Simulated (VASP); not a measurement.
```
AlB2
1.0
    1.50500    -2.60674     0.00000
    1.50500     2.60674     0.00000
    0.00000     0.00000     3.26000
Al B
1 2
Direct
  0.00000   0.00000   0.00000
  0.33333   0.66667   0.50000
  0.66667   0.33333   0.50000
```
Cell charge +0.5.

Computed with PBE GGA, VASP's PBE PAW potentials (set 64) (plane waves; VASP 6.6.1). Numerical set-up: NELECT = 8.5, 520 eV cut-off, 11×11×9 Γ-centred mesh, Gaussian smearing of 0.050 eV, potentials Al B.

The cell is charged, with a uniform compensating background.

Give the stress tensor in GPa (positive for a compressed cell).

```
-31.07    0.00    0.00
  0.00  -31.07    0.00
  0.00    0.00  -40.19
```
The pressure is its mean diagonal, -34.11 GPa.

The compound is AlB2 in the AlB2 type structure. The cell was not relaxed at this level. The run is one of a series of settings (ISMEAR = 0, NELECT = 8.5, SIGMA = 0.05 against the base run), some of them coarse on purpose.
